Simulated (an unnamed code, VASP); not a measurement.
# MoSe2 in two plane-wave programs, part 2 of 2

One calculation is typed for both programs; each brings its own data sets. How far apart do they land? Of the first pair: The structure shown is the start of the unnamed-code relaxation below; VASP solves that cell, so the two are compared at the walk's first step.

VASP 6.6.1 and the unnamed code.

So far. Step 3 (VASP: single point, PBEsol with D3(BJ), start cell …): The run ends at a pressure of -1.36 GPa, with forces up to 0.29 eV/Å.

## Step 4: Comparison

Known differences besides the potentials themselves: the unnamed code cuts the interaction across the vacuum, VASP repeats the sheet with a dipole correction (LDIPOL); the data sets hold 92 valence electrons in the unnamed code (on its PAW soft_1 files) and 52 in VASP; the unnamed code makes its cores anew for this functional, VASP keeps those of its PBE data sets; the unnamed code takes its cutoff from its data sets, VASP runs at 400 eV. Total energies have different zeros and are not compared.

Forces (eV/Å; atoms numbered as in POSCAR):

| atom | unnamed code x, y, z | VASP x, y, z |
| --- | --- | --- |
| Mo1 | 0.000, 0.000, 0.031 | 0.000, 0.000, 0.031 |
| Mo2 | 0.000, 0.000, -0.031 | 0.000, 0.000, -0.031 |
| Se3 | 0.000, 0.000, 0.337 | 0.000, 0.000, 0.289 |
| Se4 | 0.000, 0.000, -0.195 | 0.000, 0.000, -0.148 |
| Se5 | 0.000, 0.000, 0.195 | 0.000, 0.000, 0.148 |
| Se6 | 0.000, 0.000, -0.337 | 0.000, 0.000, -0.289 |

The forces differ by 22 meV/Å r.m.s., which is 20.7 % of the r.m.s. force of 0.109 eV/Å (both taken over all components). Where the cell holds vacuum, a pressure given here is an average over it and none of the material.

## Step 5: unnamed code: relaxation, PBEsol with D3(BJ)

This run makes the geometry at which the two programs are then compared.

The structure compared here is the end of the unnamed-code relaxation.

This is the run of step 2 again, met here at its other cell.

## Step 6: VASP: single point, PBEsol with D3(BJ), relaxed cell, pair 2

The same cell, functional, mesh and smearing now go to VASP, with its own data sets.

The input, INCAR:

```
SYSTEM = MoSe2
PREC = Accurate
ENCUT = 400
EDIFF = 1E-06
NELM = 120
ISMEAR = 0
SIGMA = 0.02
LREAL = .FALSE.
ALGO = Normal
GGA = PS
IVDW = 12
NBANDS = 32
LASPH = .TRUE.
LORBIT = 11
LWAVE = .FALSE.
LCHARG = .FALSE.
ISIF = 2
LDIPOL = .TRUE.
IDIPOL = 3
DIPOL = 0.5 0.5 0.297
LVHAR = .TRUE.
GGA_COMPAT = .FALSE.
EFERMI = MIDGAP
NELMDL = -8
KPAR = 2
```

The input, POSCAR:

```
MoSe2
1.0
    3.2315814438      0.0000000000      0.0000000000
   -1.6157907219      2.7986316247      0.0000000000
    0.0000000000      0.0000000000     43.3999504000
Mo Se
2 4
Direct
    0.3333333333      0.6666666667      0.2260118998
    0.6666666667      0.3333333333      0.3684588257
    0.6666666667      0.3333333333      0.1875226400
    0.6666666667      0.3333333333      0.2645295313
    0.3333333333      0.6666666667      0.3299411942
    0.3333333333      0.6666666667      0.4069480855
```

The input, KPOINTS:

```
Automatic mesh
0
Gamma
9 9 1
0 0 0
```

The projector-augmented-wave data sets are Mo_sv and Se (PBE family, release 64).

Started as:

```
mpirun -np 2 vasp_std
```

Numbers of over 12 decimals in the logs are rounded to 6 here.

Log:

```text
[banner, memory and clock lines left out]
running    2 mpi-ranks, on    1 nodes
[...]
[... a notice as in an earlier step ...]

 LDA part: xc-table for (Slater+PW92), standard interpolation
 POSCAR, INCAR and KPOINTS ok, starting setup
[...]
entering main loop
       N       E                     dE             d eps       ncg     rms          rms(c)
DAV:   1     0.374592201412E+03    0.37459E+03   -0.23457E+04  1040   0.105E+03
DAV:   2    -0.138369968139E+02   -0.38843E+03   -0.38071E+03  1064   0.264E+02
DAV:   3    -0.445040408576E+02   -0.30667E+02   -0.30457E+02   960   0.703E+01
DAV:   4    -0.451962833895E+02   -0.69224E+00   -0.68751E+00  1008   0.109E+01
[...]
DAV:  24    -0.431602091714E+02   -0.12829E-04   -0.37173E-07   632   0.120E-03    0.356E-04
DAV:  25    -0.431602159539E+02   -0.67825E-05   -0.27327E-07   616   0.924E-04    0.158E-04
DAV:  26    -0.431602169066E+02   -0.95270E-06   -0.17347E-08   480   0.375E-04
   1 F= -.45397648E+02 E0= -.45397648E+02  d E =0.000000E+00
```

From OUTCAR (step 6):

```text
 Edisp (eV)   -2.23743

  Total       0.04168     0.04168     0.13877     0.00000     0.00000    -0.00000
  in kB       0.17015     0.17015     0.56644     0.00000     0.00000    -0.00000
  external pressure =        0.30 kB  Pullay stress =        0.00 kB

 POSITION                                       TOTAL-FORCE (eV/Angst)
 -----------------------------------------------------------------------------------
     -0.00000      1.86575      9.80891         0.000000      0.000000     -0.000547
      1.61579      0.93288     15.99109         0.000000     -0.000000      0.000547
      1.61579      0.93288      8.13847        -0.000000     -0.000000     -0.053574
      1.61579      0.93288     11.48057        -0.000000     -0.000000      0.051190
     -0.00000      1.86575     14.31943        -0.000000     -0.000000     -0.051190
     -0.00000      1.86575     17.66153        -0.000000     -0.000000      0.053574
 -----------------------------------------------------------------------------------
    total drift:                               -0.000000     -0.000000     -0.000112

  FREE ENERGIE OF THE ION-ELECTRON SYSTEM (eV)
  ---------------------------------------------------
  free  energy   TOTEN  =       -45.3976477467 eV

  energy  without entropy=      -45.3976477467  energy(sigma->0) =      -45.39764775

[... 1 part as in an earlier step ...]

[... 2 further parts left out ...]
[key lines of the parts left out:]
E-fermi :  -0.9546
```

The run ends at a pressure of 0.03 GPa, with forces up to 0.054 eV/Å.

## Step 7: Differences

What differs besides the data sets and the points named for the pairs above, as far as they apply: the data sets hold 92 valence electrons in the unnamed code (on its PAW soft_1 files) and 52 in VASP. Total energies have different zeros and are not compared.

The two programs side by side:

```csv
quantity,unnamed code,VASP,difference
gap on the k mesh (eV),1.022,1.017,+0.005
```

Forces (eV/Å; atoms numbered as in POSCAR):

```csv
atom,"unnamed code x, y, z","VASP x, y, z"
Mo1,"0.000, 0.000, 0.000","0.000, 0.000, -0.001"
Mo2,"0.000, 0.000, 0.000","0.000, 0.000, 0.001"
Se3,"0.000, 0.000, -0.001","0.000, 0.000, -0.054"
Se4,"0.000, 0.000, 0.000","0.000, 0.000, 0.051"
Se5,"0.000, 0.000, 0.000","0.000, 0.000, -0.051"
Se6,"0.000, 0.000, 0.001","0.000, 0.000, 0.054"
```

The forces differ by 25 meV/Å r.m.s., where the r.m.s. force is 0.000 eV/Å in the unnamed code and 0.025 eV/Å in VASP: the atoms lie near their places of rest in the unnamed code, so a percentage would say little (all taken over all components). A gap on the mesh is an upper bound, since the band edges may lie between its points. Where the cell holds vacuum, a pressure given here is an average over it and none of the material.

## Step 8: unnamed code: relaxation, PBEsol with D3(BJ)

This run makes the geometry at which the two programs are then compared.

The structure compared here is the end of the unnamed-code relaxation.

The input, input.yaml:

```yaml
crystal:
  lattice:
    - [3.2315814438, 0.0, 0.0]
    - [-1.6157907219, 2.7986316247, 0.0]
    - [0.0, 0.0, 43.3999504]
  atoms:
    - { symbol: Mo, position: [0.3333333333, 0.6666666667, 0.2260118998] }
    - { symbol: Se, position: [0.6666666667, 0.3333333333, 0.18752264] }
    - { symbol: Se, position: [0.6666666667, 0.3333333333, 0.2645295313] }
    - { symbol: Mo, position: [0.6666666667, 0.3333333333, 0.3684588257] }
    - { symbol: Se, position: [0.3333333333, 0.6666666667, 0.3299411942] }
    - { symbol: Se, position: [0.3333333333, 0.6666666667, 0.4069480855] }
  periodic: [true, true, false]
kpoints:
  mp_grid: { grid: [9, 9, 1] }
hamiltonian:
  xc: pbesol
  dispersion: d3bj
  pseudopotentials: { kind: paw, paw: { folder: soft_1 }, xc_functional: pbe }
scf:
  occupations: { method: fixed }
output:
  forces: true
  stress: true
  eigenvalues: true
relax:
  adjacent_minimum: "off"
  f_tol: 0.001
  max_steps: 60
  cell: { stress_2d_tol: 0.002 }
```

Started as:

```
dft run input.yaml --threads 8 --pin off --max-ram 20480MiB --backend cpu --events-out ev --progress --plain --runs-dir out
```

Log:

```text
[...]
Crystal: 6 atoms, lattice volume = 392.509 Å³
Basis set: ecut = 420 eV, 7813 PW (Γ), exchange–correlation on 48×48×600 points (8 copies of the dense FFT grid, shifted against one another)
Bands: 56, of which v1, the nominal top of the filled ones, is band 46 counted from 1 (45 counted from 0)
Symmetry: 12 space group operations
[...]
k-points: 12 of 81
[...]
cell:  # Å, volume = 392.5187 Å³
    - [3.231620, 0, 0]
    - [-1.615810, 2.798665, 0]
    - [0, 0, 43.3999504]
  atoms:
    - { symbol: Mo, position: [0.333333, 0.666667, 0.226004] }
    - { symbol: Se, position: [0.666667, 0.333333, 0.187515] }
    - { symbol: Se, position: [0.666667, 0.333333, 0.264522] }
    - { symbol: Mo, position: [0.666667, 0.333333, 0.368466] }
    - { symbol: Se, position: [0.333333, 0.666667, 0.329948] }
    - { symbol: Se, position: [0.333333, 0.666667, 0.406956] }
[key lines of the parts left out:]
SCF converged after 10 iterations
Free energy (F): -31498.315977 eV
Fermi energy:    -4.944006 eV
P = ½ c Tr σ = -0.0004 N/m
```

Wall time 15 s (8 threads of Arm Neoverse V2, shared host); peak memory 1.3 GiB.

## Step 9: VASP: single point, PBEsol with D3(BJ), relaxed cell, pair 3

The same cell, functional and mesh now go to VASP, with its own data sets.

Edit INCAR of step 6 so:

```diff
@@ -6,3 +6,3 @@
 ISMEAR = 0
-SIGMA = 0.02
+SIGMA = 0.01
 LREAL = .FALSE.
```

The input, POSCAR:

```
MoSe2
1.0
    3.2316195927      0.0000000000      0.0000000000
   -1.6158097964      2.7986646627      0.0000000000
    0.0000000000      0.0000000000     43.3999504000
Mo Se
2 4
Direct
    0.3333333333      0.6666666667      0.2260044381
    0.6666666667      0.3333333333      0.3684662874
    0.6666666667      0.3333333333      0.1875145086
    0.6666666667      0.3333333333      0.2645222525
    0.3333333333      0.6666666667      0.3299484730
    0.3333333333      0.6666666667      0.4069562169
```

KPOINTS is that of step 6.

Started as:

```
mpirun -np 2 vasp_std
```

Log:

```text
[... set-up lines as in an earlier step ...]
 entering main loop
       N       E                     dE             d eps       ncg     rms          rms(c)
DAV:   1     0.396017004439E+03    0.39602E+03   -0.23120E+04  1000   0.105E+03
DAV:   2    -0.114622988976E+02   -0.40748E+03   -0.40027E+03  1056   0.272E+02
DAV:   3    -0.444359170106E+02   -0.32974E+02   -0.32765E+02   952   0.737E+01
DAV:   4    -0.451955196814E+02   -0.75960E+00   -0.75556E+00  1000   0.116E+01
[...]
DAV:  24    -0.431604299771E+02   -0.12697E-04   -0.36343E-07   632   0.119E-03    0.351E-04
DAV:  25    -0.431604367911E+02   -0.68140E-05   -0.27415E-07   616   0.925E-04    0.155E-04
DAV:  26    -0.431604377329E+02   -0.94183E-06   -0.17366E-08   480   0.374E-04
   1 F= -.45397664E+02 E0= -.45397664E+02  d E =0.000000E+00
```

Parts of OUTCAR (step 9):

```text
 Edisp (eV)   -2.23723

  Total       0.03810     0.03810     0.13278    -0.00000     0.00000    -0.00000
  in kB       0.15551     0.15551     0.54200    -0.00000     0.00000    -0.00000
  external pressure =        0.28 kB  Pullay stress =        0.00 kB

 POSITION                                       TOTAL-FORCE (eV/Angst)
 -----------------------------------------------------------------------------------
     -0.00000      1.86578      9.80858        -0.000000      0.000000     -0.000681
      1.61581      0.93289     15.99142         0.000000     -0.000000      0.000681
      1.61581      0.93289      8.13812         0.000000      0.000000     -0.052867
      1.61581      0.93289     11.48025         0.000000      0.000000      0.051244
     -0.00000      1.86578     14.31975        -0.000000      0.000000     -0.051244
     -0.00000      1.86578     17.66188        -0.000000     -0.000000      0.052867
 -----------------------------------------------------------------------------------
    total drift:                               -0.000000     -0.000000     -0.000115

  FREE ENERGIE OF THE ION-ELECTRON SYSTEM (eV)
  ---------------------------------------------------
  free  energy   TOTEN  =       -45.3976635460 eV

  energy  without entropy=      -45.3976635460  energy(sigma->0) =      -45.39766355

[... 1 part as in an earlier step ...]

[... 2 further parts left out ...]
[key lines of the parts left out:]
E-fermi :  -0.9550
```

The run ends at a pressure of 0.03 GPa, with forces up to 0.053 eV/Å.

## Step 10: Side by side

What differs besides the data sets and the points named for the pairs above, as far as they apply: fixed occupations in the unnamed code, narrow Gaussian smearing in VASP; the data sets hold 92 valence electrons in the unnamed code (on its PAW soft_1 files) and 52 in VASP; the cutoff is 420 eV in the unnamed code and 400 eV in VASP. Total energies have different zeros and are not compared.

Compared:

| quantity | unnamed code | VASP | difference |
| --- | --- | --- | --- |
| gap on the k mesh (eV) | 1.023 | 1.018 | +0.005 |

Forces (eV/Å; atoms numbered as in POSCAR):

| atom | unnamed code x, y, z | VASP x, y, z |
| --- | --- | --- |
| Mo1 | 0.000, 0.000, 0.000 | 0.000, 0.000, -0.001 |
| Mo2 | 0.000, 0.000, 0.000 | 0.000, 0.000, 0.001 |
| Se3 | 0.000, 0.000, 0.000 | 0.000, 0.000, -0.053 |
| Se4 | 0.000, 0.000, 0.000 | 0.000, 0.000, 0.051 |
| Se5 | 0.000, 0.000, 0.000 | 0.000, 0.000, -0.051 |
| Se6 | 0.000, 0.000, 0.000 | 0.000, 0.000, 0.053 |

The forces differ by 25 meV/Å r.m.s., where the r.m.s. force is 0.000 eV/Å in the unnamed code and 0.025 eV/Å in VASP: the atoms lie near their places of rest in the unnamed code, so a percentage would say little (all taken over all components). A gap on the mesh is an upper bound, since the band edges may lie between its points. Where the cell holds vacuum, a pressure given here is an average over it and none of the material.

## Step 11: Summary of results

```json
{
  "r.m.s. force difference (single point, PBEsol with D3(BJ), start cell, pair 1)": "22 meV/Å",
  "r.m.s. force difference (single point, PBEsol with D3(BJ), relaxed cell, pair 2)": "25 meV/Å",
  "r.m.s. force difference (single point, PBEsol with D3(BJ), relaxed cell, pair 3)": "25 meV/Å"
}
```

The r.m.s. force difference is 25 meV/Å (single point, PBEsol with D3(BJ), relaxed cell, pair 2), beyond the 12 meV/Å picked in this series as the mark of a large difference. The data sets hold unlike numbers of valence electrons (92 in the unnamed code and 52 in VASP), so part of the differences may come from the potentials. What causes the difference of the single point, PBEsol with D3(BJ), start cell, pair 1 pair stays open here. What causes the difference of the single point, PBEsol with D3(BJ), relaxed cell, pair 2 pair stays open here. What causes the difference of the single point, PBEsol with D3(BJ), relaxed cell, pair 3 pair stays open here. Such differences can come from data sets, numerical settings and the points named under the comparisons, not from the functional's error against experiment.

[Lines on the potential files, build, host, timing and source positions are cut from VASP's logs without a mark.]

[Logs are printed without paths, hosts, clocks, repeated set-up lines and the standing remarks that a program may print on its own settings, such as how far it seeks lower states.]

[Hosts, paths, dates, database ids (printed as entryN), source tags and the programs' standing remarks are cut or masked in the printed files.]

[VASP runs that did not converge can be left out without a line of their own.]
